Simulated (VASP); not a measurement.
# BaCaSnH (P3m1) in VASP: single point with PBE0

Aim: the single point of BaCaSnH with PBE0.

Program: VASP 6.6.1. These are calculated values, not measurements. Logs are shortened: lines on timing, memory, paths and dates and some standing lists are left out, and cuts for length are marked.

## 1. The structure

The structure is trigonal, space group P3m1 (No. 156). The conventional cell has a = 4.807 Å, b = 4.807 Å, c = 5.446 Å, α = 90.00°, β = 90.00°, γ = 120.00°. Around H (site symmetry 3m) lie 1 Ba at 1.89 Å. Sn (site symmetry 3m) is surrounded by 3 Ba at 2.93 Å. Around Ba (site symmetry 3m) lie 1 H at 1.89 Å. Ca (site symmetry 3m) has 3 H at 2.78 Å as nearest neighbours.

The cell was built by a generator and needn't be a form met in nature.

## 2. Single point, PBE0

POSCAR reads:

```
BaCaSnH
1.0
    2.4036610000      4.1632570000      0.0000000000
   -2.4036610000      4.1632570000      0.0000000000
    0.0000000000      0.0000000000      5.4461120000
H Sn Ba Ca
1 1 1 1
Direct
    0.6667000000      0.6666000000      0.9640000000
    0.3333000000      0.3334000000      0.4465000000
    0.6667000000      0.6666000000      0.6164000000
    0.0000000000      0.0000000000      0.0000000000
```

INCAR.step1 reads:

```
  PREC = Accurate
  ENCUT = 520
  EDIFF = 1E-5
  ISMEAR = -1
  SIGMA = 0.1
  LREAL = False
  LASPH = True
  NELM = 80
  ALGO = Normal
  ISIF = 2
  LWAVE = True
  LCHARG = False
  NBANDS = 26
  GGA = PE
```

INCAR.step2 reads:

```
  PREC = Accurate
  ENCUT = 520
  EDIFF = 1E-6
  ISMEAR = -1
  SIGMA = 0.1
  LREAL = False
  LASPH = True
  NELM = 80
  ALGO = Normal
  ISIF = 2
  LWAVE = False
  LCHARG = False
  GGA = PE
  LHFCALC = True
  AEXX = 0.25
  PRECFOCK = Normal
  HFRCUT = -1
  NBANDS = 26
  ISTART = 1
```

KPOINTS reads:

```
regular mesh
0
Gamma
  3 3 2
```

Potentials or basis: VASP PAW PBE potentials, release 64 (H, Sn_d, Ba_sv, Ca_sv).

Launch:

```sh
> cat potpaw_PBE.64/H/POTCAR potpaw_PBE.64/Sn_d/POTCAR potpaw_PBE.64/Ba_sv/POTCAR potpaw_PBE.64/Ca_sv/POTCAR > POTCAR
> cp INCAR.step1 INCAR
> mpirun -np 1 vasp_std > vasp.out
> cp INCAR.step2 INCAR
> mpirun -np 1 vasp_std > vasp.out
```

OUTCAR:

```text
PREC = Accurate
   ENCUT = 520
   EDIFF = 1E-6
   ISMEAR = -1
   LREAL = False
   LASPH = True
   NELM = 80
   ISIF = 2
   GGA = PE
   LHFCALC = True
   AEXX = 0.25
   PRECFOCK = Normal
   ISTART = 1

 ion  position               nearest neighbor table
   1  0.667  0.667  0.964-   3 1.89
   2  0.333  0.333  0.447-   3 2.93   3 2.93   3 2.93
   3  0.667  0.667  0.616-   1 1.89   2 2.93   2 2.93   2 2.93   4 3.47   4 3.47   4 3.47
   4  0.000  0.000  0.000-   3 3.47   3 3.47   3 3.47

  LATTYP: Found a hexagonal cell.
 ALAT       =     4.8073168245
 C/A-ratio  =     1.1328797745

  Lattice vectors:

 A1 = (   2.4036610000,  -4.1632570000,   0.0000000000)
 A2 = (   2.4036610000,   4.1632570000,   0.0000000000)
 A3 = (   0.0000000000,   0.0000000000,   5.4461120000)

Analysis of symmetry for initial positions (statically):
=====================================================================
 Subroutine PRICEL returns:
 Original cell was already a primitive cell.

 Routine SETGRP: Setting up the symmetry group for a
 hexagonal supercell.

 Subroutine GETGRP returns: Found  2 space group operations
 (whereof  2 operations were pure point group operations)
 out of a pool of 24 trial point group operations.

The static configuration has the point symmetry C_1h.

Analysis of symmetry for dynamics (positions and initial velocities):
=====================================================================
 Subroutine PRICEL returns:
 Original cell was already a primitive cell.

 Routine SETGRP: Setting up the symmetry group for a
 hexagonal supercell.

 Subroutine GETGRP returns: Found  2 space group operations
 (whereof  2 operations were pure point group operations)
 out of a pool of 24 trial point group operations.

The dynamic configuration has the point symmetry C_1h.

 Subroutine INISYM returns: Found  2 space group operations
 (whereof  2 operations are pure point group operations),
 and found     1 'primitive' translations

----------------------------------------------------------------------------------------

                                     Primitive cell

  volume of cell :     108.9991

  direct lattice vectors                    reciprocal lattice vectors
     2.403661000  4.163257000  0.000000000     0.208016022  0.120098279  0.000000000
    -2.403661000  4.163257000  0.000000000    -0.208016022  0.120098279  0.000000000
     0.000000000  0.000000000  5.446112000     0.000000000  0.000000000  0.183617230

  length of vectors
     4.807316824  4.807316824  5.446112000     0.240196299  0.240196299  0.183617230

  position of ions in fractional coordinates (direct lattice)
     0.666700000  0.666600000  0.964000000
     0.333300000  0.333400000  0.446500000
     0.666700000  0.666600000  0.616400000
     0.000000000  0.000000000  0.000000000

  ion indices of the primitive-cell ions
   primitive index   ion index
                 1           1
                 2           2
                 3           3
                 4           4

----------------------------------------------------------------------------------------

 KPOINTS: regular mesh

Automatic generation of k-mesh.
 Grid dimensions read from file:
 generate k-points for:    3    3    2

 Generating k-lattice:

  Cartesian coordinates                     Fractional coordinates (reciprocal lattice)
     0.069338674  0.040032760  0.000000000     0.333333333  0.000000000  0.000000000
    -0.069338674  0.040032760  0.000000000     0.000000000  0.333333333  0.000000000
     0.000000000  0.000000000  0.091808615     0.000000000  0.000000000  0.500000000

  Length of vectors
     0.080065433  0.080065433  0.091808615

  Shift w.r.t. Gamma in fractional coordinates (k-lattice)
     0.000000000  0.000000000  0.000000000

 Subroutine IBZKPT returns following result:
 ===========================================

 Found      8 irreducible k-points:

 Following reciprocal coordinates:
            Coordinates               Weight
  0.000000  0.000000  0.000000      1.000000
  0.333333 -0.000000  0.000000      4.000000
 -0.000000  0.333333  0.000000      2.000000
 -0.333333  0.333333  0.000000      2.000000
  0.000000  0.000000  0.500000      1.000000
  0.333333 -0.000000  0.500000      4.000000
 -0.000000  0.333333  0.500000      2.000000
 -0.333333  0.333333  0.500000      2.000000
   k-points           NKPTS =      8   k-points in BZ     NKDIM =     18   number of bands    NBANDS=     26
   number of dos      NEDOS =    301   number of ions     NIONS =      4
   total plane-waves  NPLWV =  54432
   dimension x,y,z NGX =    36 NGY =   36 NGZ =   42
   dimension x,y,z NGXF=    72 NGYF=   72 NGZF=   84
   ions per type =               1   1   1   1
   NGX,Y,Z   is equivalent  to a cutoff of  12.45, 12.45, 12.82 a.u.
   NGXF,Y,Z  is equivalent  to a cutoff of  24.90, 24.90, 25.64 a.u.
 SYSTEM =  unknown system
   PREC   = accura    normal or accurate (medium, high low for compatibility)
   ISTART =      1    job   : 0-new  1-cont  2-samecut
   ICHARG =      0    charge: 1-file 2-atom 10-const
   ISPIN  =      1    spin polarized calculation?
   LNONCOLLINEAR =      F non collinear calculations
   LSORBIT =      F    spin-orbit coupling
   LASPH  =      T    aspherical Exc in radial PAW
   ENCUT  =  520.0 eV  38.22 Ry    6.18 a.u.   8.94  8.94 10.13*2*pi/ulx,y,z
   NELM   =     80;   NELMIN=  2; NELMDL=  0     # of ELM steps
   EDIFF  = 0.1E-05   stopping-criterion for ELM
   LREAL  =      F    real-space projection
   EDIFFG = 0.1E-04   stopping-criterion for IOM
   NSW    =      0    number of steps for IOM
   IBRION =     -1    ionic relax: 0-MD 1-quasi-New 2-CG
   NFREE  =      0    steps in history (QN), initial steepest desc. (CG)
   ISIF   =      2    stress and relaxation
   ISYM   =      3    0-nonsym 1-usesym 2-fastsym
   POTIM  = 0.5000    time-step for ionic-motion
   TEBEG  =    0.0;   TEEND  =   0.0 temperature during run
   PSTRESS=    0.0 pullay stress
   NELECT =      35.0000    total number of electrons
   NUPDOWN=      -1.0000    fix difference up-down
   EMIN   =  10.00;   EMAX   =-10.00  energy-range for DOS
   EFERMI =   0.00;   METHOD = LEGACY
   ISMEAR =    -1;   SIGMA  =   0.10  broadening in eV -4-tet -1-fermi 0-gaus
   EFERMI_NEDOS =   21; number of points for ismear=-14 and -15
   IALGO  =     38    algorithm
   IMIX   =      1    mixing-type and parameters
     AMIX     =   0.40;   BMIX     =  1.00
     AMIX_MAG =   1.60;   BMIX_MAG =  1.00
  volume/ion in A,a.u.               =      27.25       183.89
  Fermi-wavevector in a.u.,A,eV,Ry     =   1.121045  2.118469 17.099022  1.256743
  Thomas-Fermi vector in A             =   2.257696
   LORBIT       =      0    0 simple, 1 ext, 2 COOP (PROOUT), +10 PAW based schemes
   GGA     = PE    functional components
   LHFCALC =     T    Hartree Fock is set to
   PRECFOCK=normal    Normal, Fast or Accurate (Low or Medium for compatibility)
   ENCUT4O =  -1.0   cutoff for four orbital integrals eV
   NKREDX  =     1    reduce k-point grid by
   NKREDY  =     1    reduce k-point grid by
   NKREDZ  =     1    reduce k-point grid by
   AEXX    =    0.2500 exact exchange contribution
   HFSCREEN=    0.0000 screening length (either q_TF or 0.3 A-1)
   HFSCREENC=   0.0000 screening length for correlation (either q_TF or 0.3 A-1)
   ENCUTFOCK=  -1.0 apply spherical cutoff to Coloumb kernel
   IVDW    =     0    specifies the selected vdW correction
   LEPSILON=     F    determine dielectric tensor
   LRPA    =     F    only Hartree local field effects (RPA)
 non-spin polarized calculation
  energy-cutoff  :      520.00
  volume of cell :      109.00
 maximum number of plane-waves:      2973
  NGX = 28; NGY = 28; NGZ = 32

 number of electron      34.9999997 magnetization

 Free energy of the ion-electron system (eV)
  ---------------------------------------------------
  ext. energy  EPLUGINS =         0.00000000
  ---------------------------------------------------
  free energy    TOTEN  =       -10.48995821 eV

  energy without entropy =      -10.45652847  energy(sigma->0) =      -10.47324334

 E-fermi :   3.3483     XC(G=0):  -7.0215

 val. band max:        3.1830328896   @ k =   0.3333  -0.0000   0.5000
 cond. band min:       4.0111485994   @ k =   0.3333  -0.0000   0.0000
 fundamental gap:      0.8281157098
 Fermi energy:         3.3482513879

 k-point     1 :       0.0000    0.0000    0.0000
  band No.  band energies     occupation
      1     -42.8049      2.00000
      2     -26.4512      2.00000
      3     -22.3032      2.00000
      4     -22.3031      2.00000
      5     -22.2774      2.00000
      6     -20.0846      2.00000
[... 18 lines left out ...]
     25       8.1834      0.00000
     26       8.1851      0.00000

 k-point     2 :       0.3333   -0.0000    0.0000
  band No.  band energies     occupation
      1     -42.8065      2.00000
      2     -26.4362      2.00000
      3     -22.3131      2.00000
      4     -22.3043      2.00000
      5     -22.2811      2.00000
      6     -20.0750      2.00000
[... 18 lines left out ...]
     25       9.0184      0.00000
     26       9.4617      0.00000

 k-point     3 :      -0.0000    0.3333    0.0000
  band No.  band energies     occupation
      1     -42.8065      2.00000
      2     -26.4362      2.00000
      3     -22.3131      2.00000
      4     -22.3043      2.00000
      5     -22.2811      2.00000
      6     -20.0752      2.00000
[... 18 lines left out ...]
     25       9.0179      0.00000
     26       9.4610      0.00000

 k-point     4 :      -0.3333    0.3333    0.0000
  band No.  band energies     occupation
      1     -42.8070      2.00000
      2     -26.4295      2.00000
      3     -22.3148      2.00000
      4     -22.3089      2.00000
      5     -22.2818      2.00000
      6     -20.0691      2.00000
[... 18 lines left out ...]
     25       8.8012      0.00000
     26       9.1805      0.00000

 k-point     5 :       0.0000    0.0000    0.5000
  band No.  band energies     occupation
      1     -42.8090      2.00000
      2     -26.4492      2.00000
      3     -22.3036      2.00000
      4     -22.3036      2.00000
      5     -22.2789      2.00000
      6     -20.0835      2.00000
[... 18 lines left out ...]
     25       8.9504      0.00000
     26       8.9518      0.00000

 k-point     6 :       0.3333   -0.0000    0.5000
  band No.  band energies     occupation
      1     -42.8065      2.00000
      2     -26.4324      2.00000
      3     -22.3120      2.00000
      4     -22.3073      2.00000
      5     -22.2834      2.00000
      6     -20.0752      2.00000
[... 18 lines left out ...]
     25       8.5017      0.00000
     26       9.0969      0.00000

 k-point     7 :      -0.0000    0.3333    0.5000
  band No.  band energies     occupation
      1     -42.8065      2.00000
      2     -26.4324      2.00000
      3     -22.3119      2.00000
      4     -22.3073      2.00000
      5     -22.2834      2.00000
      6     -20.0753      2.00000
[... 18 lines left out ...]
     25       8.5018      0.00000
     26       9.0979      0.00000

 k-point     8 :      -0.3333    0.3333    0.5000
  band No.  band energies     occupation
      1     -42.8053      2.00000
      2     -26.4241      2.00000
      3     -22.3144      2.00000
      4     -22.3109      2.00000
      5     -22.2814      2.00000
      6     -20.0711      2.00000
[... 18 lines left out ...]
     25       8.2551      0.00000
     26       8.6157      0.00000

------------------------ aborting loop because EDIFF is reached ----------------------------------------

  FORCE on cell =-STRESS in cart. coord.  units (eV):
  Direction    XX          YY          ZZ          XY          YZ          ZX
  --------------------------------------------------------------------------------------
  -------------------------------------------------------------------------------------
  Total        6.6782503      6.6878680      8.9123632      0.0083458      0.0011796     -0.0020433
  in kB       98.1635534     98.3049241    131.0027637      0.1226749      0.0173396     -0.0300343
  external PRESSURE =     109.1570804 kB  Pullay stress =       0.0000000 kB

 VOLUME and BASIS-vectors are now :
 -----------------------------------------------------------------------------
  energy-cutoff  :      520.00
  volume of cell :      109.00
      direct lattice vectors                 reciprocal lattice vectors
     2.403661000  4.163257000  0.000000000     0.208016022  0.120098279  0.000000000
    -2.403661000  4.163257000  0.000000000    -0.208016022  0.120098279  0.000000000
     0.000000000  0.000000000  5.446112000     0.000000000  0.000000000  0.183617230

 POSITION                                       TOTAL-FORCE (eV/Angst)
 -----------------------------------------------------------------------------------
      0.00024      5.55087      5.25005         0.000057     -0.000033      4.271420
     -0.00024      2.77564      2.43169         0.003201     -0.001848     -1.077505
      0.00024      5.55087      3.35698        -0.003568      0.002060     -4.354460
      0.00000      0.00000      0.00000         0.000310     -0.000179      1.160545
 -----------------------------------------------------------------------------------
    total drift:                               -0.000008     -0.000036      0.001096

  FREE ENERGIE OF THE ION-ELECTRON SYSTEM (eV)
  ---------------------------------------------------
  free  energy   TOTEN  =       -10.4899582149 eV

  energy  without entropy=      -10.4565284703  energy(sigma->0) =      -10.47324334
```

Run time: 7.7 min. Hardware: 1 thread of Intel Xeon 6975P-C (Granite Rapids), shared host; peak memory 0.27 GiB.

What came out:

| Property | Result |
| --- | --- |
| Free energy | -10.4900 eV |
| Pressure | 10.9 GPa |
| Largest force | 4.354 eV/Å |
| Band gap on the k mesh | none (metal or under the smearing width) |

Forces in eV/Å, atoms in the order of the input:
```
H    0.000  0.000  4.271
Sn   0.003 -0.002 -1.078
Ba  -0.004  0.002 -4.354
Ca   0.000  0.000  1.161
```

Caveat: the k mesh is coarse (spacing up to 0.58 Å⁻¹), so the values aren't converged, least of all with exact exchange; the PAW data sets were made with another functional, which shifts forces and pressure a little. The run has no spin-orbit coupling, so splittings on Ba are missing.
